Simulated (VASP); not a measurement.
ZrCd$_{3}$ (space group P4/mmm): computed properties

Calculation: PBEsol GGA, VASP's PBE PAW potentials (set 64) (plane waves; VASP).

```
Item                                                                           Value
----------------------------------  ------------------------------------------------
space group                                                             P4/mmm (123)
cell                                a = b = 4.356 Å, c = 4.288 Å, α = β = γ = 90.00°
volume per atom                                                        20.34 Å³/atom
band gap (over mesh and band path)          none (metal, semimetal or under 0.01 eV)
density                                                                   8.75 g/cm³
optical Γ-point spectrum              96 (×2), 98, 108 (×2), 109, 174 (×2), 174 cm⁻¹
C11                                                                         91.4 GPa
C12                                                                         97.2 GPa
C13                                                                         92.9 GPa
C33                                                                         91.2 GPa
C44                                                                         64.2 GPa
C66                                                                         60.1 GPa
```

Space group P4/mmm (No. 123); a = b = 4.3559 Å, c = 4.2876 Å, α = β = γ = 90.00°

| atom | site | symmetry | x | y | z |
|---|---|---|---|---|---|
| Cd | 2e | mmm. | 0.0000 | 0.5000 | 0.5000 |
| Cd | 1c | 4/mmm | 0.5000 | 0.5000 | 0.0000 |
| Zr | 1a | 4/mmm | 0.0000 | 0.0000 | 0.0000 |

Finite-difference elastic constants of metals are sensitive to mesh and smearing; shear constants can be off by tens of GPa. Here C11 lies below C12, so the computed constants fail the Born stability criteria: the tetragonal cell comes out unstable to a strain that makes a and b unequal. Whether this is real or an error of mesh and smearing wasn't tested.

The structure comes from a measured ZrCd3 entry (P4/mmm) of the Crystallography Open Database, whose conditions weren't checked. It was relaxed first. Symmetry was kept, so distortions that lower it aren't found.
